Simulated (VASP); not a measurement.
These are PBE GGA, VASP's PBE PAW potentials (set 64) (plane waves; VASP) values and carry that method's errors.

VASP ran on this input.

**INCAR**
```
SYSTEM = CsPbBr3
PREC = Accurate
ENCUT = 300
EDIFF = 1E-6
NELM = 100
ALGO = Normal
LREAL = .FALSE.
LASPH = .TRUE.
ISMEAR = -1
SIGMA = 0.01
GGA = PE
LMAXMIX = 4
LWAVE = .FALSE.
LCHARG = .FALSE.
ISIF = 2
```

**POSCAR**
```
CsPbBr3
1
    5.7526000000     0.0000000000     0.0000000000
    0.0000000000     5.7526000000     0.0000000000
    0.0000000000     0.0000000000     5.7526000000
Cs Pb Br
1 1 3
Direct
  0.0000000000   0.0000000000   0.0000000000
  0.5000000000   0.5000000000   0.5000000000
  0.5000000000   0.0000000000   0.5000000000
  0.0000000000   0.5000000000   0.5000000000
  0.5000000000   0.5000000000   0.0000000000
```

File KPOINTS:
```
Automatic
0
Gamma
  3 3 3
0 0 0
```

POTCAR, in this order: Cs_sv Pb_d Br (PBE.64 set). Program: vasp_std.

What VASP printed:

**OSZICAR**
```
       N       E                     dE             d eps       ncg     rms          rms(c)
DAV:   1     0.322901309312E+03    0.32290E+03   -0.14434E+04   216   0.101E+03
DAV:   2     0.155659543986E+02   -0.30734E+03   -0.30014E+03   258   0.283E+02
DAV:   3    -0.151431010219E+02   -0.30709E+02   -0.30643E+02   232   0.102E+02
DAV:   4    -0.162369479219E+02   -0.10938E+01   -0.10918E+01   280   0.258E+01
DAV:   5    -0.162617782089E+02   -0.24830E-01   -0.24826E-01   264   0.278E+00    0.506E+00
DAV:   6    -0.158391627177E+02    0.42262E+00   -0.85245E-01   334   0.956E+00    0.305E+00
DAV:   7    -0.158092205663E+02    0.29942E-01   -0.47467E-01   310   0.418E+00    0.102E+00
DAV:   8    -0.158156449014E+02   -0.64243E-02   -0.58485E-02   282   0.214E+00    0.186E-01
DAV:   9    -0.158160266444E+02   -0.38174E-03   -0.89830E-03   292   0.795E-01    0.111E-01
DAV:  10    -0.158162388185E+02   -0.21217E-03   -0.79464E-04   268   0.188E-01    0.305E-02
DAV:  11    -0.158163000020E+02   -0.61183E-04   -0.17192E-04   276   0.110E-01    0.157E-02
DAV:  12    -0.158163023473E+02   -0.23453E-05   -0.14318E-05   326   0.348E-02    0.890E-03
DAV:  13    -0.158163012134E+02    0.11339E-05   -0.34107E-06   188   0.190E-02    0.398E-03
DAV:  14    -0.158163014678E+02   -0.25449E-06   -0.13317E-06   146   0.727E-03
   1 F= -.15816301E+02 E0= -.15816301E+02  d E =-.619991E-14
```

**OUTCAR**
```
------------------------ aborting loop because EDIFF is reached ----------------------------------------
  FORCE on cell =-STRESS in cart. coord.  units (eV):
  Direction    XX          YY          ZZ          XY          YZ          ZX
  --------------------------------------------------------------------------------------
  Total        3.1677427      3.1677427      3.1677427     -0.0000000     -0.0000000      0.0000000
  in kB       26.6604788     26.6604788     26.6604788     -0.0000000     -0.0000000      0.0000000
  external PRESSURE =      26.6604788 kB  Pullay stress =       0.0000000 kB
  volume of cell :      190.37
      direct lattice vectors                 reciprocal lattice vectors
     5.752600000  0.000000000  0.000000000     0.173834440  0.000000000  0.000000000
     0.000000000  5.752600000  0.000000000     0.000000000  0.173834440  0.000000000
     0.000000000  0.000000000  5.752600000     0.000000000  0.000000000  0.173834440
 POSITION                                       TOTAL-FORCE (eV/Angst)
 -----------------------------------------------------------------------------------
      0.00000      0.00000      0.00000         0.000000      0.000000      0.000000
      2.87630      2.87630      2.87630         0.000000      0.000000      0.000000
      2.87630      0.00000      2.87630         0.000000      0.000000      0.000000
      0.00000      2.87630      2.87630         0.000000      0.000000      0.000000
      2.87630      2.87630      0.00000         0.000000      0.000000      0.000000
 -----------------------------------------------------------------------------------
    total drift:                                0.000000     -0.000000     -0.000000
  FREE ENERGIE OF THE ION-ELECTRON SYSTEM (eV)
  ---------------------------------------------------
  free  energy   TOTEN  =       -15.8163014678 eV

  energy  without entropy=      -15.8163014678  energy(sigma->0) =      -15.81630147
```
(Selected blocks of OUTCAR.)

File OUTCAR:
```
 val. band max:        0.5874011027   @ k =   0.3333   0.3333   0.3333

 cond. band min:       4.5955273708   @ k =   0.3333   0.3333   0.3333


 Fermi energy:         0.8979609955

 k-point     1 :       0.0000    0.0000    0.0000
  band No.  band energies     occupation
      1     -19.7378      2.00000
      2     -15.0622      2.00000
      3     -15.0622      2.00000
      4     -14.8204      2.00000
      5     -14.8204      2.00000
      6     -14.8204      2.00000
      7     -13.3556      2.00000
      8     -12.4540      2.00000
      9     -12.4540      2.00000
     10      -6.5517      2.00000
     11      -6.5517      2.00000
     12      -6.5517      2.00000
     13      -5.0623      2.00000
     14      -2.8852      2.00000
     15      -2.8852      2.00000
     16      -2.8852      2.00000
     17      -0.5877      2.00000
     18      -0.5877      2.00000
     19      -0.5877      2.00000
     20      -0.4364      2.00000
     21      -0.4364      2.00000
     22      -0.4364      2.00000
     23       4.7429      0.00000
     24       5.7080      0.00000
     25       5.7080      0.00000
     26       6.4921      0.00000

 k-point     2 :       0.3333    0.0000    0.0000
  band No.  band energies     occupation
      1     -19.7365      2.00000
      2     -15.0617      2.00000
      3     -14.9917      2.00000
      4     -14.8211      2.00000
      5     -14.8211      2.00000
      6     -14.8201      2.00000
      7     -13.2103      2.00000
      8     -12.7290      2.00000
      9     -12.4521      2.00000
     10      -6.5379      2.00000
     11      -6.5379      2.00000
     12      -6.5358      2.00000
     13      -5.8265      2.00000
     14      -2.8145      2.00000
     15      -2.8145      2.00000
     16      -1.4761      2.00000
     17      -0.7045      2.00000
     18      -0.6980      2.00000
     19      -0.6980      2.00000
     20      -0.5416      2.00000
     21      -0.5416      2.00000
     22      -0.1305      2.00000
...
```

At this cut-off the stress carries a Pulay error, which pulls relaxed volumes low. Unless said otherwise, spin-orbit coupling is left out, though it shifts the bands of the heavy elements here.

The band edges printed are only those on the 3×3×3 mesh, which misses the R point (1/2, 1/2, 1/2). Cubic CsPbBr3 has its band edges there, so the true PBE gap is far smaller than the 4.0 eV between the printed edges.

The structure is a typed CsPbBr3 crystal in the cubic high-temperature phase (Pm-3m), held at its ideal positions. The cell was not relaxed at this level: its lattice is a cubic one of 5.87 Å scaled by 0.98, which makes the volume 5.9 % smaller.
